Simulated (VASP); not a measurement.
# NaSO3 (Pm-3m) in VASP: further runs

The runs below take NaSO3 through relaxation of cell and atoms, with PBEsol.

All numbers are computed with VASP 6.6.1; they aren't measurements. Logs are shortened: lines on timing, memory, paths and dates and some standing lists are left out, and cuts for length are marked.

## Step 1: The cell of the first run

The structure is cubic, space group Pm-3m (No. 221). The conventional cell has a = 3.581 Å, b = 3.581 Å, c = 3.581 Å, α = 90.00°, β = 90.00°, γ = 90.00°. Na (site symmetry m-3m) has 12 O at 2.53 Å and 8 S at 3.10 Å within 3.3 Å. S (site symmetry m-3m) has 6 O at 1.79 Å within 2.4 Å. O (site symmetry 4/mmm) has 2 S at 1.79 Å within 2.4 Å.

## Step 2: Relaxation of cell and atoms, PBEsol

Contents of INCAR:

```
  PREC = Accurate
  ENCUT = 600
  EDIFF = 1E-7
  ISMEAR = -1
  SIGMA = 0.05
  LREAL = F
  LASPH = T
  NELM = 60
  ALGO = Normal
  ISIF = 3
  LWAVE = F
  LCHARG = F
  GGA = PS
  IBRION = 2
  NSW = 80
  EDIFFG = -0.03
```

Contents of KPOINTS:

```
Automatic mesh
0
Gamma
  7 7 7
```

Contents of POSCAR:

```
NaSO3
1.0
    3.5812670647      0.0000000000      0.0000000000
    0.0000000000      3.5812670647      0.0000000000
    0.0000000000      0.0000000000      3.5812670647
Na S O
1 1 3
Direct
    0.0000000000      0.0000000000      0.0000000000
    0.5000000000      0.5000000000      0.5000000000
    0.5000000000      0.5000000000      0.0000000000
    0.0000000000      0.5000000000      0.5000000000
    0.5000000000      0.0000000000      0.5000000000
```

Potentials or basis: VASP PAW PBE potentials, release 64 (Na_pv, S, O).

Launch:

```sh
> cat potpaw_PBE.64/Na_pv/POTCAR potpaw_PBE.64/S/POTCAR potpaw_PBE.64/O/POTCAR > POTCAR
> mpirun -np 1 vasp_std > vasp.out
```

OUTCAR:

```text
PREC = Accurate
   ENCUT = 600
   EDIFF = 1E-7
   ISMEAR = -1
   LREAL = F
   LASPH = T
   NELM = 60
   ISIF = 3
   GGA = PS
   IBRION = 2
   NSW = 80
   EDIFFG = -0.03

 ion  position               nearest neighbor table
   1  0.000  0.000  0.000-
   2  0.500  0.500  0.500-   3 1.79   4 1.79   5 1.79   3 1.79   5 1.79   4 1.79
   3  0.500  0.500  0.000-   2 1.79   2 1.79
   4  0.000  0.500  0.500-   2 1.79   2 1.79
   5  0.500  0.000  0.500-   2 1.79   2 1.79

  LATTYP: Found a simple cubic cell.
 ALAT       =     3.5812670647

  Lattice vectors:

 A1 = (   3.5812670647,   0.0000000000,   0.0000000000)
 A2 = (   0.0000000000,   3.5812670647,   0.0000000000)
 A3 = (   0.0000000000,   0.0000000000,   3.5812670647)

Analysis of symmetry for initial positions (statically):
=====================================================================
 Subroutine PRICEL returns:
 Original cell was already a primitive cell.

 Routine SETGRP: Setting up the symmetry group for a
 simple cubic supercell.

 Subroutine GETGRP returns: Found 48 space group operations
 (whereof 48 operations were pure point group operations)
 out of a pool of 48 trial point group operations.

The static configuration has the point symmetry O_h .

Analysis of symmetry for dynamics (positions and initial velocities):
=====================================================================
 Subroutine PRICEL returns:
 Original cell was already a primitive cell.

 Routine SETGRP: Setting up the symmetry group for a
 simple cubic supercell.

 Subroutine GETGRP returns: Found 48 space group operations
 (whereof 48 operations were pure point group operations)
 out of a pool of 48 trial point group operations.

The dynamic configuration has the point symmetry O_h .

 Subroutine INISYM returns: Found 48 space group operations
 (whereof 48 operations are pure point group operations),
 and found     1 'primitive' translations

----------------------------------------------------------------------------------------

                                     Primitive cell

  volume of cell :      45.9314

  direct lattice vectors                    reciprocal lattice vectors
[... 87 lines left out ...]
   NELM   =     60;   NELMIN=  2; NELMDL= -5     # of ELM steps
   EDIFF  = 0.1E-06   stopping-criterion for ELM
   LREAL  =      F    real-space projection
   EDIFFG = -.3E-01   stopping-criterion for IOM
   NSW    =     80    number of steps for IOM
   IBRION =      2    ionic relax: 0-MD 1-quasi-New 2-CG
   NFREE  =      1    steps in history (QN), initial steepest desc. (CG)
   ISIF   =      3    stress and relaxation
   ISYM   =      2    0-nonsym 1-usesym 2-fastsym
   POTIM  = 0.5000    time-step for ionic-motion
   TEBEG  =    0.0;   TEEND  =   0.0 temperature during run
   PSTRESS=    0.0 pullay stress
   NELECT =      31.0000    total number of electrons
   NUPDOWN=      -1.0000    fix difference up-down
   EMIN   =  10.00;   EMAX   =-10.00  energy-range for DOS
   EFERMI =   0.00;   METHOD = LEGACY
   ISMEAR =    -1;   SIGMA  =   0.05  broadening in eV -4-tet -1-fermi 0-gaus
   EFERMI_NEDOS =   21; number of points for ismear=-14 and -15
   IALGO  =     38    algorithm
   IMIX   =      4    mixing-type and parameters
     AMIX     =   0.40;   BMIX     =  1.00
     AMIX_MAG =   1.60;   BMIX_MAG =  1.00
  volume/ion in A,a.u.               =       9.19        61.99
  Fermi-wavevector in a.u.,A,eV,Ry     =   1.436014  2.713673 28.057068  2.062136
  Thomas-Fermi vector in A             =   2.555249
   LORBIT       =      0    0 simple, 1 ext, 2 COOP (PROOUT), +10 PAW based schemes
   GGA     = PS    functional components
   LHFCALC =     F    Hartree Fock is set to
   AEXX    =    0.0000 exact exchange contribution
   IVDW    =     0    specifies the selected vdW correction
   LEPSILON=     F    determine dielectric tensor
   LRPA    =     F    only Hartree local field effects (RPA)
 conjugate gradient relaxation of ions
 non-spin polarized calculation
  energy-cutoff  :      600.00
  volume of cell :       45.93
 maximum number of plane-waves:      1551
 NGX is ok and might be reduce to    30
   NGX = 15   NGY = 15   NGZ = 15

 number of electron      31.0000008 magnetization

 Free energy of the ion-electron system (eV)
  ---------------------------------------------------
  ext. energy  EPLUGINS =         0.00000000
  ---------------------------------------------------
  free energy    TOTEN  =       -25.02097468 eV

  energy without entropy =      -25.01475338  energy(sigma->0) =      -25.01786403

 E-fermi :   5.1046     XC(G=0): -11.5956

 val. band max:        5.0456923898   @ k =   0.4286   0.1429   0.1429
 cond. band min:       5.4634203317   @ k =   0.4286   0.2857   0.1429
 fundamental gap:      0.4177279419
 Fermi energy:         5.1046066098

 k-point     1 :       0.0000    0.0000    0.0000
  band No.  band energies     occupation
      1     -17.7290      2.00000
      2     -16.2838      2.00000
      3     -16.2838      2.00000
      4     -16.2838      2.00000
      5     -12.2709      2.00000
      6     -12.2709      2.00000
[... 417 lines left out ...]
      6     -13.8031      2.00000
[... 11 lines left out ...]
     18       7.3944      0.00000
     19      11.1558      0.00000

------------------------ aborting loop because EDIFF is reached ----------------------------------------

  FORCE on cell =-STRESS in cart. coord.  units (eV):
  Direction    XX          YY          ZZ          XY          YZ          ZX
  --------------------------------------------------------------------------------------
  -------------------------------------------------------------------------------------
  Total       -0.0711641     -0.0711641     -0.0711641      0.0000000      0.0000000     -0.0000000
  in kB       -2.4823415     -2.4823415     -2.4823415      0.0000000      0.0000000     -0.0000000
  external PRESSURE =      -2.4823415 kB  Pullay stress =       0.0000000 kB

 VOLUME and BASIS-vectors are now :
 -----------------------------------------------------------------------------
  energy-cutoff  :      600.00
  volume of cell :       45.93
      direct lattice vectors                 reciprocal lattice vectors
     3.581267065  0.000000000  0.000000000     0.279230781  0.000000000  0.000000000
     0.000000000  3.581267065  0.000000000     0.000000000  0.279230781  0.000000000
     0.000000000  0.000000000  3.581267065     0.000000000  0.000000000  0.279230781

 POSITION                                       TOTAL-FORCE (eV/Angst)
 -----------------------------------------------------------------------------------
      0.00000      0.00000      0.00000         0.000000      0.000000      0.000000
      1.79063      1.79063      1.79063         0.000000      0.000000      0.000000
      1.79063      1.79063      0.00000         0.000000      0.000000      0.000000
      0.00000      1.79063      1.79063         0.000000      0.000000      0.000000
      1.79063      0.00000      1.79063         0.000000      0.000000      0.000000
 -----------------------------------------------------------------------------------
    total drift:                                0.000000      0.000000     -0.000000

  FREE ENERGIE OF THE ION-ELECTRON SYSTEM (eV)
  ---------------------------------------------------
  free  energy   TOTEN  =       -25.0209746811 eV

  energy  without entropy=      -25.0147533846  energy(sigma->0) =      -25.01786403

 reached required accuracy - stopping structural energy minimisation
```

OSZICAR:

```text
N       E                     dE             d eps       ncg     rms          rms(c)
DAV:   1     0.339539206185E+03    0.33954E+03   -0.17927E+04   763   0.204E+03
DAV:   2    -0.420919223012E+01   -0.34375E+03   -0.32723E+03   983   0.516E+02
DAV:   3    -0.285704834107E+02   -0.24361E+02   -0.23236E+02   926   0.138E+02
DAV:   4    -0.292412833623E+02   -0.67080E+00   -0.66611E+00   918   0.212E+01
DAV:   5    -0.292573489847E+02   -0.16066E-01   -0.16052E-01   930   0.319E+00    0.349E+01
DAV:   6    -0.250945986483E+02    0.41628E+01   -0.14417E+01   811   0.330E+01    0.188E+01
DAV:   7    -0.250357793765E+02    0.58819E-01   -0.94077E-01   912   0.773E+00    0.163E+01
DAV:   8    -0.250375534898E+02   -0.17741E-02   -0.19836E-01   859   0.372E+00    0.178E+00
DAV:   9    -0.250210935774E+02    0.16460E-01   -0.55429E-02   868   0.207E+00    0.201E+00
DAV:  10    -0.250209641831E+02    0.12939E-03   -0.25616E-03  1015   0.441E-01    0.435E-01
DAV:  11    -0.250209739494E+02   -0.97663E-05   -0.26989E-04   868   0.146E-01    0.253E-01
DAV:  12    -0.250209747223E+02   -0.77286E-06   -0.16455E-05  1047   0.501E-02    0.253E-02
DAV:  13    -0.250209746944E+02    0.27910E-07   -0.18355E-06  1124   0.126E-02    0.255E-03
DAV:  14    -0.250209746811E+02    0.13285E-07   -0.23324E-07   655   0.396E-03
   1 F= -.25020975E+02 E0= -.25017864E+02  d E =-.250210E+02
```

Wall time 37 s (1 thread of AMD EPYC 7R13, shared host); peak memory 0.14 GiB.

Results:

```yaml
Free_energy: -25.0210 eV
Pressure_after_relaxing: -0.2 GPa
Band_gap_on_the_k_mesh: zero (an odd number of electrons rules out a gap without spin polarisation)
```

Final structure:
```
Na S O
1.0
     3.58127    0.00000    0.00000
     0.00000    3.58127    0.00000
     0.00000    0.00000    3.58127
Na S O
1 1 3
Direct
  0.00000 0.00000 0.00000
  0.50000 0.50000 0.50000
  0.50000 0.50000 0.00000
  0.00000 0.50000 0.50000
  0.50000 0.00000 0.50000
```

Levels at points of the mesh, in eV from the Fermi level:
```tsv
k point	band 12	band 13	band 14	band 15	band 16	band 17	band 18	band 19
(0.00, 0.00, 0.00)	-1.67	-1.67	-1.62	-1.62	-1.62	6.57	9.88	9.88
```

Caveat: the relaxation stopped at its first step, so nothing moved; the PAW data sets were made with another functional, which shifts forces and pressure a little; an odd number of electrons without spin polarisation forces a metal; a magnetic or distorted state may lie lower.

## Step 3: Relaxation of cell and atoms, PBEsol

This run uses another cell than the first one, of 11.32 Å³/atom.

Contents of INCAR:

```
ALGO = Normal ; EDIFF = 1E-7
EDIFFG = -0.03 ; ENCUT = 600
GGA = PS ; IBRION = 2
ISIF = 3 ; ISMEAR = -1
LASPH = T ; LCHARG = F
LREAL = F ; LWAVE = F
NELM = 60 ; NSW = 80
PREC = Accurate ; SIGMA = 0.05
```

Contents of KPOINTS:

```
k-points
0
Gamma
  7 7 7
```

Changes to POSCAR since step 2:

```diff
@@ -2,5 +2,5 @@
 1.0
-    3.5812670647      0.0000000000      0.0000000000
-    0.0000000000      3.5812670647      0.0000000000
-    0.0000000000      0.0000000000      3.5812670647
+    3.8400000000      0.0000000000      0.0000000000
+    0.0000000000      3.8400000000      0.0000000000
+    0.0000000000      0.0000000000      3.8400000000
 Na S O
```

Potentials or basis: VASP PAW PBE potentials, release 64 (Na_pv, S, O).

Launch:

```sh
> cat potpaw_PBE.64/Na_pv/POTCAR potpaw_PBE.64/S/POTCAR potpaw_PBE.64/O/POTCAR > POTCAR
> mpirun -np 1 vasp_std > vasp.out
```

It took 2.2 min on 1 thread of AMD EPYC 7R13, shared host; peak memory 0.16 GiB.

It converged, with:

| Property | Result |
| --- | --- |
| Free energy | -25.0515 eV |
| Relaxed volume | 9.14 Å³/atom |
| Relaxed cell | a = 3.575 Å, b = 3.575 Å, c = 3.575 Å, α = 90.00°, β = 90.00°, γ = 90.00° |
| Space group after relaxing (to 0.1 Å) | Pm-3m (No. 221) |
| Energy gained by relaxing | 133.5 meV/atom |
| Ionic steps | 3 |
| Pressure after relaxing | 0.5 GPa |
| Band gap on the k mesh | zero (an odd number of electrons rules out a gap without spin polarisation) |

The path:
| step | energy change (eV) | largest force (eV/Å) | pressure (GPa) | volume (Å³) |
| --- | --- | --- | --- | --- |
| 1 | 0.0000 | 0.0000 | -15.49 | 56.62 |
| 2 | -0.6219 | 0.0000 | -6.02 | 48.12 |
| 3 | -0.6677 | 0.0000 | 0.48 | 45.69 |

Final structure:
```
Na S O
1.0
     3.57491    0.00000    0.00000
     0.00000    3.57491    0.00000
     0.00000    0.00000    3.57491
Na S O
1 1 3
Direct
  0.00000 0.00000 0.00000
  0.50000 0.50000 0.50000
  0.50000 0.50000 0.00000
  0.00000 0.50000 0.50000
  0.50000 0.00000 0.50000
```

Levels at points of the mesh, in eV from the Fermi level:
```tsv
k point	band 12	band 13	band 14	band 15	band 16	band 17	band 18	band 19
(0.00, 0.00, 0.00)	-1.71	-1.71	-1.66	-1.66	-1.66	6.57	10.36	10.36
```

Caveat: the volume moved by over 15 % at a fixed basis, so the end points are rough; the PAW data sets were made with another functional, which shifts forces and pressure a little; an odd number of electrons without spin polarisation forces a metal; a magnetic or distorted state may lie lower.
